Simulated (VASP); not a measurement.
Level of theory: PBEsol GGA, VASP's PBE PAW potentials (set 64) (plane waves; VASP).

The input files of a VASP run:

**POSCAR**
```
KZnF3
1
    4.0579343644    -0.0000000000     0.0000000000
   -0.0000000000     4.0579343644     0.0000000000
    0.0000000000    -0.0000000000     4.0579343644
K Zn F
1 1 3
Direct
  0.0000000000   0.0000000000   0.0000000000
  0.5000000000   0.5000000000   0.5000000000
  0.5000000000   0.0000000000   0.5000000000
  0.0000000000   0.5000000000   0.5000000000
  0.5000000000   0.5000000000   0.0000000000
```

**INCAR**
```
ALGO = Normal
EDIFF = 1E-7
ENCUT = 520
GGA = PS
ICHARG = 11
ISMEAR = 0
LASPH = T
LCHARG = F
LMAXMIX = 4
LORBIT = 11
LREAL = F
LWAVE = F
NELM = 100
PREC = Accurate
SIGMA = 0.05
SYSTEM = KZnF3
```

### KPOINTS
```
k-points along high-symmetry lines
15
Line-mode
Reciprocal
  0.000000   0.000000   0.000000 ! GAMMA
  0.000000   0.500000   0.000000 ! X

  0.000000   0.500000   0.000000 ! X
  0.500000   0.500000   0.000000 ! M

  0.500000   0.500000   0.000000 ! M
  0.000000   0.000000   0.000000 ! GAMMA

  0.000000   0.000000   0.000000 ! GAMMA
  0.500000   0.500000   0.500000 ! R

  0.500000   0.500000   0.500000 ! R
  0.000000   0.500000   0.000000 ! X

  0.500000   0.500000   0.500000 ! R
  0.500000   0.500000   0.000000 ! M
```

POTCAR, in this order: K_sv Zn F (PBE.64 set). Program: vasp_std. Read from the step before: CHGCAR.

Task: What will the output report for the number of k-points on the path (NKPTS), largest plane-wave count, number of space-group operations, FFT grid (NGX, NGY, NGZ)?

Result: 
```
Property                                      Result
--------------------------------------  ------------
number of k-points on the path (NKPTS)            90
largest plane-wave count                        1856
number of space-group operations                  48
FFT grid (NGX, NGY, NGZ)                30 × 30 × 30
```

The compound is KZnF3 in the cubic perovskite structure. It was relaxed first.
